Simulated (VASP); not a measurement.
These are r2SCAN meta-GGA, VASP's PBE PAW potentials (set 64) (plane waves; VASP) values and carry that method's errors.

VASP input:

### KPOINTS
```
kpoints
0
G
5 6 1
0 0 0
```

POSCAR:
```
GaN(110) slab
24.5101370
  0.1838267609   0.0000000000   0.0000000000
  0.0000000000   0.1299851634   0.0000000000
  0.0000000000   0.0000000000   1.0000000100
Ga N
6 6
Cart
  0.1788477453   0.0000000000   0.6597649777
  0.0927281773   0.0649925817   0.5985262964
  0.1834041172   0.0000000000   0.5323435341
  0.0914907367   0.0649925817   0.4676564759
  0.0008147968   0.0000000000   0.4014737136
  0.0869343648   0.0649925817   0.3402350323
  0.0472291457   0.0000000000   0.5983976800
  0.1410789076   0.0649925817   0.6639536559
  0.0460622604   0.0000000000   0.4682106143
  0.1379756408   0.0649925817   0.5317893957
  0.0491655271   0.0000000000   0.3360463542
  0.1391425262   0.0649925817   0.4016023300
```

### INCAR
```
SYSTEM  =  GaN(110) slab
PREC  =  Normal; ENCUT  =  450; LREAL  =  F
LASPH  =  T
EDIFF  =  1E-6; NELM  =  100; NELMIN  =  4
ALGO  =  Normal; LMAXMIX  =  4; LMIXTAU  =  T
ISMEAR  =  0; SIGMA  =  0.05
METAGGA  =  R2SCAN
LWAVE  =  F; LCHARG  =  F; LORBIT  =  11
LVHAR  =  T
DIPOL  =  0.5 0.5 0.5
LDIPOL  =  T; IDIPOL  =  3
```

POTCAR, in this order: Ga_d N (PBE.64 set). Program: vasp_std. Read from the step before: WAVECAR.

The run wrote:

OSZICAR:
```
       N       E                     dE             d eps       ncg     rms          rms(c)
DAV:   1    -0.127528253615E+03   -0.12753E+03   -0.51721E-06  1160   0.179E-02    0.584E-04
DAV:   2    -0.127528267820E+03   -0.14205E-04   -0.60311E-07  1152   0.972E-03    0.381E-04
DAV:   3    -0.127528253379E+03    0.14441E-04   -0.50996E-07  1024   0.740E-03    0.192E-04
DAV:   4    -0.127528267907E+03   -0.14528E-04   -0.46653E-07  1032   0.614E-03    0.169E-04
DAV:   5    -0.127528258311E+03    0.95954E-05   -0.17485E-07   960   0.382E-03    0.122E-04
DAV:   6    -0.127528255266E+03    0.30450E-05   -0.50801E-07   976   0.577E-03    0.160E-04
DAV:   7    -0.127528264055E+03   -0.87884E-05   -0.39422E-07   960   0.470E-03    0.441E-05
DAV:   8    -0.127528258657E+03    0.53979E-05   -0.69864E-08   968   0.203E-03    0.436E-05
DAV:   9    -0.127528260794E+03   -0.21378E-05   -0.14068E-08   952   0.106E-03    0.291E-05
DAV:  10    -0.127528260932E+03   -0.13710E-06   -0.86769E-09   904   0.876E-04
   1 F= -.12752826E+03 E0= -.12752826E+03  d E =-.340263E-13
```

**OUTCAR**
```
------------------------ aborting loop because EDIFF is reached ----------------------------------------
  FORCE on cell =-STRESS in cart. coord.  units (eV):
  Direction    XX          YY          ZZ          XY          YZ          ZX
  --------------------------------------------------------------------------------------
  Total       -3.4645828      0.3957579     -4.6470393      0.0000000      0.0000000      0.0000000
  in kB      -15.7769041      1.8021895    -21.1615361      0.0000000      0.0000000      0.0000000
  external PRESSURE =     -11.7120836 kB  Pullay stress =       0.0000000 kB
  volume of cell :      351.84
      direct lattice vectors                 reciprocal lattice vectors
     4.505619094  0.000000000  0.000000000     0.221945082  0.000000000  0.000000000
     0.000000000  3.185954163  0.000000000     0.000000000  0.313877711  0.000000000
     0.000000000  0.000000000 24.510137246     0.000000000  0.000000000  0.040799445
 POSITION                                       TOTAL-FORCE (eV/Angst)
 -----------------------------------------------------------------------------------
      4.38358      0.00000     16.17093        -0.309232      0.000000     -1.001966
      2.27278      1.59298     14.66996         0.200434      0.000000      0.488943
      4.49526      0.00000     13.04781         0.181782      0.000000      0.144044
      2.24245      1.59298     11.46232         0.181782      0.000000     -0.144044
      0.01997      0.00000      9.84018         0.200434      0.000000     -0.488943
      2.13077      1.59298      8.33921        -0.309232      0.000000      1.001966
      1.15759      0.00000     14.66681         0.101681      0.000000      0.239464
      3.45786      1.59298     16.27360        -0.203080      0.000000      0.073465
      1.12899      0.00000     11.47591         0.028415      0.000000     -0.188463
      3.38180      1.59298     13.03423         0.028415      0.000000      0.188463
      1.20505      0.00000      8.23654        -0.203080      0.000000     -0.073465
      3.41040      1.59298      9.84333         0.101681      0.000000     -0.239464
 -----------------------------------------------------------------------------------
    total drift:                               -0.025090      0.000000     -0.000065
  FREE ENERGIE OF THE ION-ELECTRON SYSTEM (eV)
  ---------------------------------------------------
  free  energy   TOTEN  =      -127.5282609316 eV

  energy  without entropy=     -127.5282609316  energy(sigma->0) =     -127.52826093

 total charge

# of ion       s       p       d       tot
------------------------------------------
    1        0.826   0.823  10.157  11.806
    2        0.752   0.850  10.178  11.781
    3        0.756   0.870  10.184  11.810
    4        0.756   0.870  10.184  11.810
    5        0.752   0.850  10.178  11.781
    6        0.826   0.823  10.157  11.806
    7        1.244   2.491   0.000   3.735
    8        1.253   2.452   0.000   3.705
    9        1.240   2.515   0.000   3.755
   10        1.240   2.515   0.000   3.755
   11        1.253   2.452   0.000   3.705
   12        1.244   2.491   0.000   3.735
--------------------------------------------------
tot         12.143  20.003  61.038  93.184
```
(Selected blocks of OUTCAR.)

OUTCAR:
```
 val. band max:       -1.3847326835   @ k =   0.2000   0.0000   0.0000

 cond. band min:       0.1745303098   @ k =   0.0000   0.0000   0.0000


 Fermi energy:        -1.1360587263

 k-point     1 :       0.0000    0.0000    0.0000
  band No.  band energies     occupation
      1     -18.1017      2.00000
      2     -17.6437      2.00000
      3     -17.3155      2.00000
      4     -17.1707      2.00000
      5     -17.0067      2.00000
      6     -17.0032      2.00000
      7     -15.5129      2.00000
      8     -15.5104      2.00000
      9     -15.5068      2.00000
     10     -15.4959      2.00000
     11     -15.4234      2.00000
     12     -15.4170      2.00000
     13     -15.4120      2.00000
     14     -15.3781      2.00000
     15     -15.3470      2.00000
     16     -15.2927      2.00000
     17     -15.2918      2.00000
     18     -15.2888      2.00000
     19     -15.2360      2.00000
     20     -15.2173      2.00000
     21     -15.1761      2.00000
     22     -15.1436      2.00000
     23     -15.1434      2.00000
     24     -15.1403      2.00000
     25     -15.1343      2.00000
     26     -15.1277      2.00000
     27     -15.1170      2.00000
     28     -15.0956      2.00000
     29     -15.0413      2.00000
     30     -14.9928      2.00000
     31     -14.9879      2.00000
     32     -14.9777      2.00000
     33     -14.4470      2.00000
     34     -13.6822      2.00000
     35     -13.4452      2.00000
     36     -13.3495      2.00000
     37      -7.5977      2.00000
     38      -7.1925      2.00000
     39      -6.7810      2.00000
     40      -5.7974      2.00000
     41      -5.1285      2.00000
     42      -5.1112      2.00000
     43      -4.3364      2.00000
     44      -4.1503      2.00000
     45      -4.0531      2.00000
     46      -3.5936      2.00000
     47      -3.1692      2.00000
     48      -2.9530      2.00000
     49      -2.7683      2.00000
     50      -2.2387      2.00000
     51      -1.7883      2.00000
...
```

This is a static run: the electronic loop converged, but the atoms were held fixed in a geometry that is not relaxed, with forces up to about 1 eV/Å at the surface Ga atoms.  At this cut-off the stress carries a Pulay error, which pulls relaxed volumes low.

The cell is a thin slab with vacuum, built from GaN (zinc blende, a metastable form; wurtzite is the usual one): (110) face.
